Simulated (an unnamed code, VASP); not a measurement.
# SnTeS: VASP beside the unnamed code, part 3 of 3

One calculation is typed for both programs; each brings its own data sets. How far apart do they land? The cell is taken from a series of runs on this material, whose earlier steps may have relaxed, scaled, displaced or heated it; both programs get it as it stands.

VASP 6.6.1 and the unnamed code.

So far: The starting structure; the unnamed code: zone-centre phonons, PBE, pair 1; VASP: zone-centre phonons, PBE, pair 1; Comparison.

## Step 5: VASP: zone-centre phonons, PBE, pair 2

Level of this step: PBE; plane waves and PAW (Sn_d, S, Te) (VASP).

Second derivatives magnify differences that forces hide, and they need a tight electronic threshold.

Input file INCAR:

```
SYSTEM = SnTeS
PREC = Accurate
ENCUT = 500
EDIFF = 1E-08
NELM = 120
ISMEAR = 1
SIGMA = 0.2
LREAL = .FALSE.
ALGO = Normal
GGA = PE
NBANDS = 19
LORBIT = 11
LWAVE = .FALSE.
LCHARG = .FALSE.
ISIF = 2
IBRION = 8
LASPH = .TRUE.
GGA_COMPAT = .FALSE.
NELMDL = -8
KPAR = 2
```

Input file POSCAR:

```
SnTeS
1.0
    4.0898458039      0.0000000000      0.0000000000
   -2.0449229019      3.5419103638      0.0000000000
    0.0000000000      0.0000000000     30.0000000000
Sn S Te
1 1 1
Direct
    0.0000000000      0.0000000000      0.3366337984
    0.3333333333      0.6666666667      0.3823854216
    0.6666666667      0.3333333333      0.2776474468
```

Input file KPOINTS:

```
Automatic mesh
0
Gamma
12 12 1
0 0 0
```

The projector-augmented-wave data sets are Sn_d, S and Te (PBE family, release 64).

Command:

```console
$ mpirun -np 2 vasp_std
```

Numbers of over 12 decimals in the logs are rounded to 6 here.

What it wrote:

```text
[... set-up lines as in an earlier step ...]
 entering main loop
       N       E                     dE             d eps       ncg     rms          rms(c)
DAV:   1     0.165365388337E+03    0.16537E+03   -0.99353E+03   866   0.960E+02
DAV:   2     0.844260834444E+01   -0.15692E+03   -0.15393E+03   965   0.210E+02
DAV:   3    -0.111662083013E+02   -0.19609E+02   -0.19469E+02   925   0.825E+01
DAV:   4    -0.118173812492E+02   -0.65117E+00   -0.64981E+00   986   0.183E+01
[...]
DAV:  30    -0.114269506904E+02   -0.11057E-07    0.39503E-10   700   0.284E-05    0.217E-05
DAV:  31    -0.114269507044E+02   -0.13968E-07    0.38947E-10   628   0.266E-05    0.835E-06
DAV:  32    -0.114269507061E+02   -0.16926E-08    0.45145E-10   588   0.124E-05
   1 F= -.11426951E+02 E0= -.11427708E+02  d E =0.227163E-02
 Linear response reoptimize wavefunctions to high precision
DAV:   1    -0.114269507105E+02   -0.44461E-08    0.42901E-10   675   0.151E-05
DAV:   2    -0.114269507106E+02   -0.58208E-10    0.43944E-10   511   0.597E-06
 Linear response DOF=           6
 Linear response progress:
[...]
RMM:  11    -0.446002180788E-01   -0.27892E-07   -0.17323E-08  6331   0.167E-05    0.396E-06
RMM:  12    -0.446002516321E-01   -0.33553E-07   -0.91265E-09  5813   0.752E-06    0.166E-06
RMM:  13    -0.446002506564E-01    0.97567E-09   -0.61234E-10  5261   0.372E-06    0.467E-07
 first order change of Fermi-energy  -0.50339E-04
 force on displaced ion       3 direction 1 :  -2.033  -0.000   0.000
 Linear response progress:
  Degree of freedom:   6/  6
       N       E                     dE             d eps       ncg     rms          rms(c)
RMM:   1    -0.741871808333E-01   -0.74187E-01    0.39684E-02  1611   0.980E-01
RMM:   2    -0.738417223835E-01    0.34546E-03   -0.18446E-03  1343   0.217E-01    0.917E-02
RMM:   3    -0.736482318244E-01    0.19349E-03   -0.23948E-04  1423   0.785E-02    0.585E-02
RMM:   4    -0.736693846987E-01   -0.21153E-04   -0.52783E-05  1352   0.347E-02    0.347E-02
[...]
RMM:  16    -0.736570486565E-01   -0.18960E-07   -0.73067E-08  1572   0.295E-05    0.868E-06
RMM:  17    -0.736570713467E-01   -0.22690E-07   -0.13028E-08  1442   0.525E-05    0.649E-06
RMM:  18    -0.736570766412E-01   -0.52944E-08    0.30117E-08  1522   0.110E-05    0.467E-06
 first order change of Fermi-energy  -0.12251E+01
 force on displaced ion       3 direction 3 :  -0.000   0.000  -5.250
 Linear response finished
```

From OUTCAR (step 5):

```text
  Total       -2.0986290     -2.0986290     -0.0015995     -0.0000000      0.0000000     -0.0000000
  in kB       -7.7371407     -7.7371407     -0.0058969     -0.0000000      0.0000000     -0.0000000
  external PRESSURE =      -5.1600594 kB  Pullay stress =       0.0000000 kB

 POSITION                                       TOTAL-FORCE (eV/Angst)
 -----------------------------------------------------------------------------------
      0.00000      0.00000     10.09901         0.000000      0.000000     -0.006039
     -0.00000      2.36127     11.47156        -0.000000      0.000000      0.009105
      2.04492      1.18064      8.32942         0.000000     -0.000000     -0.003066
 -----------------------------------------------------------------------------------
    total drift:                               -0.000000     -0.000000      0.000564

[... 1 part as in an earlier step ...]

[... 1 further part left out ...]
```

The gap is under twice the smearing width, so the edge states are partly filled and the run can't tell a small gap from a semimetal. Methfessel-Paxton smearing is not meant for a cell with a gap.

## Step 6: unnamed code: zone-centre phonons, PBE, pair 2

The same cell, functional, mesh and smearing now go to the unnamed code, which takes its cutoff from its data sets.

The cell is taken from a series of runs on this material, whose earlier steps may have relaxed, scaled, displaced or heated it; both programs get it as it stands.

Input file input.yaml:

```yaml
crystal:
  lattice:
    - [4.0898458039, 0.0, 0.0]
    - [-2.0449229019, 3.5419103638, 0.0]
    - [0.0, 0.0, 30.0]
  atoms:
    - { symbol: Sn, position: [0.0, 0.0, 0.3366337984] }
    - { symbol: S, position: [0.3333333333, 0.6666666667, 0.3823854216] }
    - { symbol: Te, position: [0.6666666667, 0.3333333333, 0.2776474468] }
  periodic: [true, true, false]
kpoints:
  mp_grid: { grid: [12, 12, 1] }
hamiltonian:
  xc: pbe
  pseudopotentials: { kind: paw, paw: { folder: soft_1 } }
scf:
  occupations: { method: methfessel_paxton, width: 0.2 }
output:
  eigenvalues: true
phonons:
  method: dfpt
```

Command:

```console
$ dft run input.yaml --threads 8 --pin off --max-ram 16384MiB --backend cpu --events-out ev --progress --plain --runs-dir out
```

What it wrote:

```text
[...]
Crystal: 3 atoms, lattice volume = 434.576 Å³
Basis set: ecut = 420 eV, 8429 PW (Γ), exchange–correlation on 60×60×432 points (8 copies of the dense FFT grid, shifted against one another)
Bands: 22, of which v1, the nominal top of the filled ones, is band 18 counted from 1 (17 counted from 0)
Symmetry: 6 space group operations
k-points: 43 of 144 (irreducible under 2 space group operations, time reversal used)
[...]
k-point 2: bands = [... 14 lower, -7.6611, -7.0049, -6.6641, -5.8353, -4.6301, -2.7018, -1.6118, -1.4814]
  k-point 42: bands = [... 14 lower, -9.0122, -8.2029, -6.9625, -6.3446, -4.5749, -1.5529, -0.9475, -0.5244]
[...]
ASR residual: 4.075e-5 → 0.000e0 eV/Å²; symmetrization residual: 1.123e-5 eV/Å²
  ASR residual per site (eV/Å²): 5.76e-6 4.07e-5 2.73e-5
  Γ frequencies (cm⁻¹): 0.00 0.00 0.00 89.48 89.48 124.03 124.03 143.05 255.89
[...]
[key lines of the parts left out:]
SCF converged after 12 iterations
Free energy (F): -13906.736195 eV
Fermi energy:    -5.642165 eV
```

Wall time 96 s (8 threads of Arm Neoverse N1, shared host); peak memory 2 GiB.

## Step 7: Differences

What differs besides the data sets and the points named for the pairs above, as far as they apply: the data sets hold 36 valence electrons in the unnamed code (on its PAW soft_1 files) and 26 in VASP. Total energies have different zeros and are not compared.

Compared:

```
                  quantity  unnamed  VASP  difference
optical mode 1 to 2 (cm⁻¹)    89.5   89.5     +0.02 %
optical mode 3 to 4 (cm⁻¹)   124.0  121.8     +1.86 %
     optical mode 5 (cm⁻¹)   143.1  142.9     +0.13 %
     optical mode 6 (cm⁻¹)   255.9  256.1     -0.07 %
```

Modes are paired by rising frequency, not by their patterns, so a pair may set unlike modes beside each other; they are those without the splitting of longitudinal modes. Where the cell holds vacuum, a pressure given here is an average over it and none of the material.

## Step 8: Outcome

```json
{"r.m.s. difference of the optical zone-centre modes, each program's sorted by frequency (zone-centre phonons, PBE, pair 1)": "0.95 cm⁻¹", "difference in optical mode 3 to 4 (zone-centre phonons, PBE, pair 1)": "+1.3 %", "r.m.s. difference of the optical zone-centre modes, each program's sorted by frequency (zone-centre phonons, PBE, pair 2)": "1.3 cm⁻¹", "difference in optical mode 3 to 4 (zone-centre phonons, PBE, pair 2)": "+1.9 %"}
```

In words: The r.m.s. difference of the optical zone-centre modes, each program's sorted by frequency is 0.95 cm⁻¹ (zone-centre phonons, PBE, pair 1). The data sets hold unlike numbers of valence electrons (36 in the unnamed code and 26 in VASP), so part of the differences may come from the potentials. Among the rows given in per cent, the largest difference of the zone-centre phonons, PBE, pair 1 pair is in optical mode 3 to 4, +1.3 %. Among the rows given in per cent, the largest difference of the zone-centre phonons, PBE, pair 2 pair is in optical mode 3 to 4, +1.9 %. Such differences can come from data sets, numerical settings and the points named under the comparisons, not from the functional's error against experiment.

[Lines on the potential files, build, host, timing and source positions are cut from VASP's logs without a mark.]

[Logs are printed without paths, hosts, clocks, repeated set-up lines and the standing remarks that a program may print on its own settings, such as how far it seeks lower states.]

[Hosts, paths, dates, database ids (printed as entryN), source tags and the programs' standing remarks are cut or masked in the printed files.]

[VASP runs that did not converge can be left out without a line of their own.]
